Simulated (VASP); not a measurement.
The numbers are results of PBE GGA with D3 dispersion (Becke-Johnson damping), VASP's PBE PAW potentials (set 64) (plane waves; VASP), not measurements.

Input for VASP

INCAR:
```
SYSTEM=Mg3Sb2
PREC=Accurate; ENCUT=520; LREAL=.FALSE.
LASPH=.TRUE.
EDIFF=1E-7; NELM=100; ALGO=Normal
LMAXMIX=4
ISMEAR=0; SIGMA=0.05
GGA=PE; IVDW=12
IBRION=2; NSW=30; ISIF=4
EDIFFG=-0.01
LWAVE=.FALSE.; LCHARG=.FALSE.
```

**POSCAR**
```
Mg3Sb2
1.0
  2.2179509737  -3.8416039273   0.0000000000
  2.2179509737   3.8416039273   0.0000000000
  0.0000000000   0.0000000000   6.9842814189
Mg Sb
3 2
Cartesian
  2.2179509737  -3.8416039273   6.9842814189
  2.2179509737   1.2805372035   4.4171565640
  2.2179509737  -1.2805372035   2.5671248549
  2.2179509737   1.2805372035   1.5575401899
  2.2179509737  -1.2805372035   5.4267412290
```

### KPOINTS
```
Automatic mesh
0
Gamma
6 6 3
0 0 0
```

POTCAR, in this order: Mg Sb (PBE.64 set). Program: vasp_std.

Output

File OSZICAR:
```
       N       E                     dE             d eps       ncg     rms          rms(c)
DAV:   1     0.545285512847E+02    0.54529E+02   -0.53787E+03   408   0.102E+03
DAV:   2    -0.109858872689E+02   -0.65514E+02   -0.60868E+02   540   0.149E+02
DAV:   3    -0.148510244361E+02   -0.38651E+01   -0.37980E+01   516   0.383E+01
DAV:   4    -0.149116320075E+02   -0.60608E-01   -0.60572E-01   488   0.533E+00
DAV:   5    -0.149125628780E+02   -0.93087E-03   -0.93084E-03   492   0.785E-01    0.467E+00
DAV:   6    -0.144736762842E+02    0.43889E+00   -0.57782E-01   440   0.365E+00    0.297E+00
DAV:   7    -0.143767166209E+02    0.96960E-01   -0.45808E-01   496   0.336E+00    0.107E+00
DAV:   8    -0.143756467965E+02    0.10698E-02   -0.23960E-02   448   0.948E-01    0.529E-02
DAV:   9    -0.143755979028E+02    0.48894E-04   -0.77338E-04   504   0.204E-01    0.284E-02
DAV:  10    -0.143756370851E+02   -0.39182E-04   -0.87375E-05   460   0.628E-02    0.972E-03
DAV:  11    -0.143756468908E+02   -0.98057E-05   -0.15904E-05   476   0.262E-02    0.733E-03
DAV:  12    -0.143756471423E+02   -0.25142E-06   -0.45790E-06   484   0.116E-02    0.386E-03
DAV:  13    -0.143756475325E+02   -0.39028E-06   -0.36026E-07   460   0.388E-03    0.638E-04
DAV:  14    -0.143756475153E+02    0.17191E-07   -0.10500E-07   308   0.190E-03
   1 F= -.16301566E+02 E0= -.16301361E+02  d E =-.163016E+02
       N       E                     dE             d eps       ncg     rms          rms(c)
DAV:   1    -0.143774744849E+02   -0.18270E-02   -0.28583E-02   424   0.113E+00    0.293E-02
DAV:   2    -0.143775591816E+02   -0.84697E-04   -0.13883E-03   464   0.247E-01    0.115E-02
DAV:   3    -0.143775505099E+02    0.86716E-05   -0.41055E-05   496   0.468E-02    0.477E-03
DAV:   4    -0.143775508404E+02   -0.33052E-06   -0.74072E-06   480   0.174E-02    0.261E-03
DAV:   5    -0.143775504169E+02    0.42355E-06   -0.33302E-07   476   0.407E-03    0.635E-04
DAV:   6    -0.143775503917E+02    0.25242E-07   -0.41496E-08   252   0.139E-03
   2 F= -.16303358E+02 E0= -.16303141E+02  d E =-.179226E-02
       N       E                     dE             d eps       ncg     rms          rms(c)
DAV:   1    -0.143788035084E+02   -0.12531E-02   -0.10176E-01   420   0.213E+00    0.542E-02
DAV:   2    -0.143791086886E+02   -0.30518E-03   -0.49361E-03   464   0.465E-01    0.217E-02
DAV:   3    -0.143790804644E+02    0.28224E-04   -0.14476E-04   484   0.879E-02    0.917E-03
DAV:   4    -0.143790823161E+02   -0.18517E-05   -0.26112E-05   476   0.327E-02    0.509E-03
DAV:   5    -0.143790816283E+02    0.68780E-06   -0.12368E-06   476   0.776E-03    0.125E-03
DAV:   6    -0.143790815845E+02    0.43789E-07   -0.15805E-07   328   0.269E-03
   3 F= -.16304676E+02 E0= -.16304438E+02  d E =-.311066E-02
       N       E                     dE             d eps       ncg     rms          rms(c)
DAV:   1    -0.143792940343E+02   -0.21241E-03   -0.16453E-03   420   0.262E-01    0.154E-02
DAV:   2    -0.143792870918E+02    0.69426E-05   -0.61353E-05   484   0.546E-02    0.835E-03
DAV:   3    -0.143792828569E+02    0.42348E-05   -0.95391E-06   492   0.178E-02    0.244E-03
DAV:   4    -0.143792826629E+02    0.19398E-06   -0.14542E-06   468   0.742E-03    0.669E-04
DAV:   5    -0.143792826605E+02    0.24226E-08   -0.79805E-08   260   0.194E-03
   4 F= -.16304848E+02 E0= -.16304601E+02  d E =-.171560E-03
       N       E                     dE             d eps       ncg     rms          rms(c)
DAV:   1    -0.143793452681E+02   -0.62605E-04   -0.98377E-04   420   0.203E-01    0.119E-02
DAV:   2    -0.143793411057E+02    0.41624E-05   -0.36532E-05   484   0.421E-02    0.646E-03
DAV:   3    -0.143793385611E+02    0.25446E-05   -0.56887E-06   488   0.138E-02    0.188E-03
DAV:   4    -0.143793384417E+02    0.11935E-06   -0.87166E-07   468   0.574E-03    0.527E-04
DAV:   5    -0.143793384371E+02    0.45651E-08   -0.47858E-08   252   0.150E-03
   5 F= -.16304881E+02 E0= -.16304628E+02  d E =-.204683E-03
       N       E                     dE             d eps       ncg     rms          rms(c)
DAV:   1    -0.143793614232E+02   -0.22982E-04   -0.10167E-03   484   0.199E-01    0.169E-02
DAV:   2    -0.143793464970E+02    0.14926E-04   -0.33596E-05   468   0.411E-02    0.977E-03
DAV:   3    -0.143793389454E+02    0.75516E-05   -0.19607E-05   496   0.239E-02    0.145E-03
DAV:   4    -0.143793390410E+02   -0.95630E-07   -0.14426E-06   428   0.758E-03    0.939E-04
DAV:   5    -0.143793390535E+02   -0.12425E-07   -0.41796E-08   256   0.156E-03
   6 F= -.16304949E+02 E0= -.16304705E+02  d E =-.681337E-04
```

OUTCAR:
```
------------------------ aborting loop because EDIFF is reached ----------------------------------------
 Edisp (eV)   -1.92561
  FORCE on cell =-STRESS in cart. coord.  units (eV):
  Direction    XX          YY          ZZ          XY          YZ          ZX
  --------------------------------------------------------------------------------------
  Total       2.41899     2.41899     2.46681     0.00000     0.00000     0.00000
  in kB      32.56336    32.56337    33.20702     0.00000     0.00000     0.00000
  external pressure =       32.78 kB  Pullay stress =        0.00 kB
  volume of cell :      119.02
      direct lattice vectors                 reciprocal lattice vectors
     2.217869405 -3.841462709 -0.000000000     0.225441588 -0.130158754 -0.000000000
     2.217869405  3.841462709  0.000000000     0.225441588  0.130158754 -0.000000000
     0.000000000  0.000000000  6.984795049    -0.000000000 -0.000000000  0.143168123
 POSITION                                       TOTAL-FORCE (eV/Angst)
 -----------------------------------------------------------------------------------
      2.21787      3.84146      0.00000        -0.000000      0.000000      0.000000
      2.21787      1.28049      4.40516        -0.000000     -0.000000     -0.001520
      2.21787     -1.28049      2.57964        -0.000000      0.000000      0.001520
      2.21787      1.28049      1.53744         0.000000      0.000000      0.001468
      2.21787     -1.28049      5.44735         0.000000     -0.000000     -0.001468
 -----------------------------------------------------------------------------------
    total drift:                               -0.000000     -0.000000      0.000000
  FREE ENERGIE OF THE ION-ELECTRON SYSTEM (eV)
  ---------------------------------------------------
  free  energy   TOTEN  =       -16.3049491015 eV

  energy  without entropy=      -16.3044616539  energy(sigma->0) =      -16.30470538

 reached required accuracy - stopping structural energy minimisation
```
(Selected blocks of OUTCAR.)

File CONTCAR:
```
Mg3Sb2
   1.00000000000000
     2.2178694048873928   -3.8414627091569002   -0.0000000000000000
     2.2178694048873928    3.8414627091569002    0.0000000000000000
     0.0000000000000000    0.0000000000000000    6.9847950493278343
  Mg              Sb
     3     2
Direct
     0.0000000000000000    1.0000000000000000    0.0000000000000000
     0.3333330000000032    0.6666669999999968    0.6306780171057961
     0.6666669999999968    0.3333330000000032    0.3693219828942038
     0.3333330000000032    0.6666669999999968    0.2201129025352520
     0.6666669999999968    0.3333330000000032    0.7798870974647480
```

The compound is Mg3Sb2 in the a-la2o3 structure. This cell is one point of a volume scan, at 0.94 of the reference volume. Symmetry was kept, so distortions that lower it aren't found.
